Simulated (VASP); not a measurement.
These are PBEsol GGA, VASP's PBE PAW potentials (set 64) (plane waves; VASP 6.6.1) values and carry that method's errors.

The input files of a VASP run:

**INCAR**
```
! general
SYSTEM              = GaN
PREC                = Accurate
ENCUT               = 620   ! plane-wave cut-off (eV)
LREAL               = .False.   ! projection in real space or not
LASPH               = .True.

! electronic loop
EDIFF               = 1E-6   ! SCF stop (eV)
NELM                = 100   ! most electronic steps
ALGO                = Normal   ! blocked Davidson
LMAXMIX             = 4   ! l cut-off of mixed one-centre charges

! smearing
ISMEAR              = 0   ! Gaussian
SIGMA               = 0.05   ! width (eV)

! functional
GGA                 = PS   ! PBEsol

! ions
IBRION              = 2
NSW                 = 30   ! most ionic steps
ISIF                = 3   ! ions, shape and volume
EDIFFG              = -0.01

! output
LWAVE               = .False.
LCHARG              = .False.

! other
LATTICE_CONSTRAINTS = .FALSE. .FALSE. .TRUE.
```

KPOINTS:
```
kpoints
0
gamma
 7 7 5
```

File POSCAR:
```
GaN
1.0
  3.2753344095   0.0000000000   0.0000000000
  0.0000000000   3.2753344095   0.0000000000
  0.0000000000   0.0000000000   4.3397636962
Ga N
2 2
Cart
  0.0000000000   0.0000000000   0.0000000000
  1.6376672048   1.6376672048   2.1698818481
  1.6376672048   0.0000000000   1.0849409241
  0.0000000000   1.6376672048   3.2548227722
```

POTCAR, in this order: Ga_d N (PBE.64 set). Program: vasp_std.

Output

File OUTCAR:
```
 ion  position               nearest neighbor table
   1  0.000  0.000  0.000-   3 1.96   4 1.96   4 1.96   3 1.96
   2  0.500  0.500  0.500-   3 1.96   4 1.96   3 1.96   4 1.96
   3  0.500  0.000  0.250-   1 1.96   2 1.96   2 1.96   1 1.96
   4  0.000  0.500  0.750-   1 1.96   2 1.96   1 1.96   2 1.96
  LATTYP: Found a simple tetragonal cell.
 ALAT       =     3.2753344095
 C/A-ratio  =     1.3249833921
 Subroutine PRICEL returns following result:
  LATTYP: Found a body centered tetragonal cell.
 ALAT       =     3.2753344095
 C/A-ratio  =     1.3249833921
 Subroutine GETGRP returns: Found  8 space group operations
The static configuration has the point symmetry D_2d.
The dynamic configuration has the point symmetry D_2d.
 Subroutine INISYM returns: Found  8 space group operations
 Subroutine IBZKPT returns following result:
 Found     30 irreducible k-points:

 Following reciprocal coordinates:
            Coordinates               Weight
  0.000000  0.000000  0.000000      1.000000
  0.142857  0.000000  0.000000      4.000000
  0.285714  0.000000  0.000000      4.000000
  0.428571  0.000000  0.000000      4.000000
...
```

### OSZICAR
```
       N       E                     dE             d eps       ncg     rms          rms(c)
DAV:   1     0.277090588526E+03    0.27709E+03   -0.20606E+04  1436   0.331E+03
DAV:   2     0.674994366966E+01   -0.27034E+03   -0.26086E+03  1468   0.549E+02
DAV:   3    -0.281695556832E+02   -0.34919E+02   -0.34598E+02  1520   0.161E+02
DAV:   4    -0.297198287334E+02   -0.15503E+01   -0.15451E+01  1834   0.352E+01
DAV:   5    -0.297420395580E+02   -0.22211E-01   -0.22207E-01  1498   0.400E+00    0.101E+01
DAV:   6    -0.261610590934E+02    0.35810E+01   -0.13206E+01  2416   0.569E+01    0.305E+00
DAV:   7    -0.262344038771E+02   -0.73345E-01   -0.14919E+00  1374   0.109E+01    0.257E+00
DAV:   8    -0.262156997936E+02    0.18704E-01   -0.33120E-01  2338   0.813E+00    0.108E+00
DAV:   9    -0.261872607424E+02    0.28439E-01   -0.13223E-01  2252   0.609E+00    0.315E-01
DAV:  10    -0.261881735403E+02   -0.91280E-03   -0.66926E-03  1444   0.855E-01    0.137E-01
DAV:  11    -0.261880809736E+02    0.92567E-04   -0.86488E-04  2014   0.561E-01    0.230E-02
DAV:  12    -0.261880868053E+02   -0.58316E-05   -0.13921E-04  1514   0.941E-02    0.124E-02
DAV:  13    -0.261880866903E+02    0.11493E-06   -0.17955E-05  1928   0.102E-01    0.259E-03
DAV:  14    -0.261880866723E+02    0.18024E-07   -0.19600E-06  1008   0.376E-02
   1 F= -.26188087E+02 E0= -.26188087E+02  d E =-.261881E+02
```

**OUTCAR**
```
------------------------ aborting loop because EDIFF is reached ----------------------------------------
  FORCE on cell =-STRESS in cart. coord.  units (eV):
  Direction    XX          YY          ZZ          XY          YZ          ZX
  --------------------------------------------------------------------------------------
  Total       -2.0699259     -2.0699259     -0.0118424      0.0000000      0.0000000      0.0000000
  in kB      -71.2341095    -71.2341095     -0.4075439      0.0000000      0.0000000      0.0000000
  external PRESSURE =     -47.6252543 kB  Pullay stress =       0.0000000 kB
  volume of cell :       46.56
      direct lattice vectors                 reciprocal lattice vectors
     3.275334410  0.000000000  0.000000000     0.305312336  0.000000000  0.000000000
     0.000000000  3.275334410  0.000000000     0.000000000  0.305312336  0.000000000
     0.000000000  0.000000000  4.339763696     0.000000000  0.000000000  0.230427293
  FREE ENERGIE OF THE ION-ELECTRON SYSTEM (eV)
  ---------------------------------------------------
  free  energy   TOTEN  =       -26.1880866723 eV

  energy  without entropy=      -26.1880866723  energy(sigma->0) =      -26.18808667

 reached required accuracy - stopping structural energy minimisation
```
(Selected blocks of OUTCAR.)

The compound is GaN in the zinc blende structure, a metastable form; wurtzite is the usual one. This cell is a film held at an in-plane strain of +3 % and +3 %.
